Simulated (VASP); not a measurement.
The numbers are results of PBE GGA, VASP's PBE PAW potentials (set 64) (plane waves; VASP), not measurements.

VASP ran on this input.

**POSCAR**
```
SrTe
1
    0.0000000000     3.3624602351     3.3624602351
    3.3624602351     0.0000000000     3.3624602351
    3.3624602351     3.3624602351     0.0000000000
Sr Te
1 1
Direct
  0.0000000000   0.0000000000   0.0000000000
  0.5000000000   0.5000000000   0.5000000000
```

**KPOINTS**
```
Automatic mesh
0
Gamma
6 6 6
0 0 0
```

INCAR:
```
ALGO=Normal
EDIFF=1E-6
ENCUT=520
GGA=PE
ISMEAR=0
LASPH=.True.
LCHARG=.True.
LMAXMIX=4
LREAL=.False.
LWAVE=.False.
NELM=100
PREC=Accurate
SIGMA=0.05
SYSTEM=SrTe
```

POTCAR, in this order: Sr_sv Te (PBE.64 set). Program: vasp_std.

Output

File OSZICAR:
```
       N       E                     dE             d eps       ncg     rms          rms(c)
DAV:   1     0.748908575587E+02    0.74891E+02   -0.70218E+03   384   0.116E+03
DAV:   2    -0.354488736568E+01   -0.78436E+02   -0.72133E+02   452   0.200E+02
DAV:   3    -0.811804975776E+01   -0.45732E+01   -0.45459E+01   520   0.464E+01
DAV:   4    -0.836243131266E+01   -0.24438E+00   -0.24420E+00   612   0.974E+00
DAV:   5    -0.836478695049E+01   -0.23556E-02   -0.23554E-02   512   0.103E+00    0.144E+01
DAV:   6    -0.826281070075E+01    0.10198E+00   -0.20721E-01   472   0.265E+00    0.868E+00
DAV:   7    -0.826834649473E+01   -0.55358E-02   -0.23364E-01   532   0.322E+00    0.983E-01
DAV:   8    -0.826759718477E+01    0.74931E-03   -0.26118E-02   480   0.812E-01    0.263E-01
DAV:   9    -0.826787988567E+01   -0.28270E-03   -0.93632E-04   488   0.234E-01    0.845E-02
DAV:  10    -0.826809208538E+01   -0.21220E-03   -0.16744E-04   464   0.933E-02    0.177E-02
DAV:  11    -0.826811832556E+01   -0.26240E-04   -0.26908E-05   488   0.351E-02    0.211E-02
DAV:  12    -0.826811944239E+01   -0.11168E-05   -0.23289E-06   508   0.939E-03    0.343E-03
DAV:  13    -0.826811944456E+01   -0.21696E-08   -0.34987E-07   304   0.354E-03
   1 F= -.82681194E+01 E0= -.82681194E+01  d E =-.787787E-16
```

File OUTCAR:
```
------------------------ aborting loop because EDIFF is reached ----------------------------------------
  FORCE on cell =-STRESS in cart. coord.  units (eV):
  Direction    XX          YY          ZZ          XY          YZ          ZX
  --------------------------------------------------------------------------------------
  Total        0.0010535      0.0010535      0.0010535      0.0000000      0.0000000      0.0000000
  in kB        0.0221999      0.0221999      0.0221999      0.0000000      0.0000000      0.0000000
  external PRESSURE =       0.0221999 kB  Pullay stress =       0.0000000 kB
  volume of cell :       76.03
      direct lattice vectors                 reciprocal lattice vectors
     0.000000000  3.362460235  3.362460235    -0.148700643  0.148700643  0.148700643
     3.362460235  0.000000000  3.362460235     0.148700643 -0.148700643  0.148700643
     3.362460235  3.362460235  0.000000000     0.148700643  0.148700643 -0.148700643
 POSITION                                       TOTAL-FORCE (eV/Angst)
 -----------------------------------------------------------------------------------
      0.00000      0.00000      0.00000        -0.000000      0.000000      0.000000
      3.36246      3.36246      3.36246         0.000000      0.000000     -0.000000
 -----------------------------------------------------------------------------------
    total drift:                                0.000000      0.000000      0.000000
  FREE ENERGIE OF THE ION-ELECTRON SYSTEM (eV)
  ---------------------------------------------------
  free  energy   TOTEN  =        -8.2681194446 eV

  energy  without entropy=       -8.2681194446  energy(sigma->0) =       -8.26811944
```
(Selected blocks of OUTCAR.)

### OUTCAR
```
 val. band max:        2.6495923375   @ k =   0.0000   0.0000   0.0000

 cond. band min:       4.4162959811   @ k =   0.5000   0.5000   0.0000


 Fermi energy:         2.9199399092

 k-point     1 :       0.0000    0.0000    0.0000
  band No.  band energies     occupation
      1     -32.1070      2.00000
      2     -14.0910      2.00000
      3     -14.0910      2.00000
      4     -14.0910      2.00000
      5      -7.2415      2.00000
      6       2.6496      2.00000
      7       2.6496      2.00000
      8       2.6496      2.00000
      9       5.3768      0.00000
     10       5.9447      0.00000
     11       5.9447      0.00000
     12       5.9447      0.00000

 k-point     2 :       0.1667    0.0000    0.0000
  band No.  band energies     occupation
      1     -32.1061      2.00000
      2     -14.1193      2.00000
      3     -14.0923      2.00000
      4     -14.0923      2.00000
      5      -7.1059      2.00000
      6       1.6464      2.00000
      7       2.3062      2.00000
      8       2.3062      2.00000
      9       5.7809      0.00000
     10       6.2872      0.00000
     11       6.2872      0.00000
     12       6.7714      0.00000

 k-point     3 :       0.3333    0.0000    0.0000
  band No.  band energies     occupation
      1     -32.1043      2.00000
      2     -14.1743      2.00000
      3     -14.0950      2.00000
      4     -14.0950      2.00000
      5      -6.8141      2.00000
      6       0.4033      2.00000
      7       1.7996      2.00000
      8       1.7996      2.00000
      9       6.0501      0.00000
     10       7.1330      0.00000
     11       7.1330      0.00000
     12       8.1972      0.00000

 k-point     4 :       0.5000    0.0000    0.0000
  band No.  band energies     occupation
      1     -32.1034      2.00000
      2     -14.2011      2.00000
      3     -14.0963      2.00000
      4     -14.0963      2.00000
      5      -6.6550      2.00000
      6      -0.0923      2.00000
...
```

Unless said otherwise, spin-orbit coupling is left out, though it shifts the bands of the heavy elements here.

The compound is SrTe in the rock salt structure. It was relaxed first.
